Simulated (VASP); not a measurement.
All values below come from PBE GGA, VASP's PBE PAW potentials (set 64) (plane waves; VASP).

Input for VASP

File POSCAR:
```
MgO
1
    0.0000000000     2.1375092008     2.1375092008
    2.1375092008     0.0000000000     2.1375092008
    2.1375092008     2.1375092008     0.0000000000
Mg O
1 1
Direct
  0.0000000000   0.0000000000   0.0000000000
  0.5000000000   0.5000000000   0.5000000000
```

**KPOINTS**
```
Regular mesh
0
Gamma
10 10 10
0 0 0
```

**INCAR**
```
! general
SYSTEM  =  MgO
PREC    =  Accurate
ENCUT   =  520
LREAL   =  .FALSE.
LASPH   =  .TRUE.

! electronic loop
EDIFF   =  1E-8
NELM    =  100
ALGO    =  Normal

! smearing
ISMEAR  =  0
SIGMA   =  0.05

! functional
GGA     =  PE

! ions
IBRION  =  1
NSW     =  30
ISIF    =  2
EDIFFG  =  -0.001

! output
LWAVE   =  .FALSE.
LCHARG  =  .FALSE.
```

POTCAR, in this order: Mg O (PBE.64 set). Program: vasp_std.

Output of the run:

### OUTCAR
```
 ion  position               nearest neighbor table
   1  0.000  0.000  0.000-   2 2.14   2 2.14   2 2.14   2 2.14   2 2.14   2 2.14
   2  0.500  0.500  0.500-   1 2.14   1 2.14   1 2.14   1 2.14   1 2.14   1 2.14
  LATTYP: Found a face centered cubic cell.
 ALAT       =     4.2750184016
 Subroutine PRICEL returns:
 Original cell was already a primitive cell.
 Subroutine GETGRP returns: Found 48 space group operations
The static configuration has the point symmetry O_h .
The dynamic configuration has the point symmetry O_h .
 Subroutine INISYM returns: Found 48 space group operations
 Subroutine IBZKPT returns following result:
 Found     47 irreducible k-points:

 Following reciprocal coordinates:
            Coordinates               Weight
  0.000000  0.000000  0.000000      1.000000
  0.100000  0.000000  0.000000      8.000000
  0.200000  0.000000  0.000000      8.000000
  0.300000  0.000000  0.000000      8.000000
  0.400000  0.000000  0.000000      8.000000
  0.500000  0.000000  0.000000      4.000000
  0.100000  0.100000  0.000000      6.000000
  0.200000  0.100000  0.000000     24.000000
  0.300000  0.100000  0.000000     24.000000
...
```

File OSZICAR:
```
       N       E                     dE             d eps       ncg     rms          rms(c)
DAV:   1     0.125412017197E+02    0.12541E+02   -0.47192E+03   888   0.879E+02
DAV:   2    -0.130741424305E+02   -0.25615E+02   -0.24812E+02   904   0.137E+02
DAV:   3    -0.134641598994E+02   -0.39002E+00   -0.39002E+00   952   0.192E+01
DAV:   4    -0.134648144465E+02   -0.65455E-03   -0.65455E-03   992   0.743E-01
DAV:   5    -0.134648150066E+02   -0.56009E-06   -0.56010E-06   992   0.169E-02    0.718E+00
DAV:   6    -0.119318414100E+02    0.15330E+01   -0.10444E+01   752   0.225E+01    0.235E+00
DAV:   7    -0.119147724620E+02    0.17069E-01   -0.60739E-02   816   0.281E+00    0.132E+00
DAV:   8    -0.119087631379E+02    0.60093E-02   -0.27219E-02   760   0.247E+00    0.169E-01
DAV:   9    -0.119086365894E+02    0.12655E-03   -0.44799E-04  1080   0.192E-01    0.781E-02
DAV:  10    -0.119087493436E+02   -0.11275E-03   -0.14641E-04   776   0.128E-01    0.542E-03
DAV:  11    -0.119087495311E+02   -0.18750E-06   -0.13220E-06  1104   0.979E-03    0.334E-03
DAV:  12    -0.119087494407E+02    0.90357E-07   -0.51795E-07   816   0.646E-03    0.331E-04
DAV:  13    -0.119087494211E+02    0.19637E-07   -0.47780E-09   648   0.847E-04    0.935E-05
DAV:  14    -0.119087494150E+02    0.61004E-08   -0.27585E-10   440   0.231E-04
   1 F= -.11908749E+02 E0= -.11908749E+02  d E =-.119087E+02
```

### OUTCAR
```
------------------------ aborting loop because EDIFF is reached ----------------------------------------
  FORCE on cell =-STRESS in cart. coord.  units (eV):
  Direction    XX          YY          ZZ          XY          YZ          ZX
  --------------------------------------------------------------------------------------
  Total       -0.3528045     -0.3528045     -0.3528045     -0.0000000     -0.0000000      0.0000000
  in kB      -28.9394776    -28.9394776    -28.9394776     -0.0000000     -0.0000000      0.0000000
  external PRESSURE =     -28.9394776 kB  Pullay stress =       0.0000000 kB
  volume of cell :       19.53
      direct lattice vectors                 reciprocal lattice vectors
     0.000000000  2.137509201  2.137509201    -0.233917122  0.233917122  0.233917122
     2.137509201  0.000000000  2.137509201     0.233917122 -0.233917122  0.233917122
     2.137509201  2.137509201  0.000000000     0.233917122  0.233917122 -0.233917122
  FREE ENERGIE OF THE ION-ELECTRON SYSTEM (eV)
  ---------------------------------------------------
  free  energy   TOTEN  =       -11.9087494150 eV

  energy  without entropy=      -11.9087494150  energy(sigma->0) =      -11.90874941

 reached required accuracy - stopping structural energy minimisation
```
(Selected blocks of OUTCAR.)

### OUTCAR
```
 val. band max:        2.8607938526   @ k =   0.0000   0.0000   0.0000

 cond. band min:       7.1662041188   @ k =   0.0000   0.0000   0.0000


 Fermi energy:         3.1110721092

 k-point     1 :       0.0000    0.0000    0.0000
  band No.  band energies     occupation
      1     -14.1806      2.00000
      2       2.8608      2.00000
      3       2.8608      2.00000
      4       2.8608      2.00000
      5       7.1662      0.00000
      6      18.4077      0.00000
      7      18.4077      0.00000
      8      18.4077      0.00000

 k-point     2 :       0.1000    0.0000    0.0000
  band No.  band energies     occupation
      1     -14.0829      2.00000
      2       2.2169      2.00000
      3       2.7984      2.00000
      4       2.7984      2.00000
      5       7.8000      0.00000
      6      17.1702      0.00000
      7      18.6307      0.00000
      8      18.6307      0.00000

 k-point     3 :       0.2000    0.0000    0.0000
  band No.  band energies     occupation
      1     -13.8150      2.00000
      2       0.9398      2.00000
      3       2.6400      2.00000
      4       2.6400      2.00000
      5       8.9998      0.00000
      6      15.6456      0.00000
      7      19.0570      0.00000
      8      19.0570      0.00000

 k-point     4 :       0.3000    0.0000    0.0000
  band No.  band energies     occupation
      1     -13.4555      2.00000
      2      -0.3186      2.00000
      3       2.4535      2.00000
      4       2.4535      2.00000
      5       9.9759      0.00000
      6      14.8769      0.00000
      7      19.0923      0.00000
      8      19.0923      0.00000

 k-point     5 :       0.4000    0.0000    0.0000
  band No.  band energies     occupation
      1     -13.1358      2.00000
      2      -1.2293      2.00000
      3       2.3093      2.00000
      4       2.3093      2.00000
      5      10.4008      0.00000
      6      14.8483      0.00000
      7      18.8382      0.00000
...
```

The compound is MgO in the rock salt structure. This cell is one point of a volume scan, at 1.02 of the reference volume. The start is the result of an earlier pass.
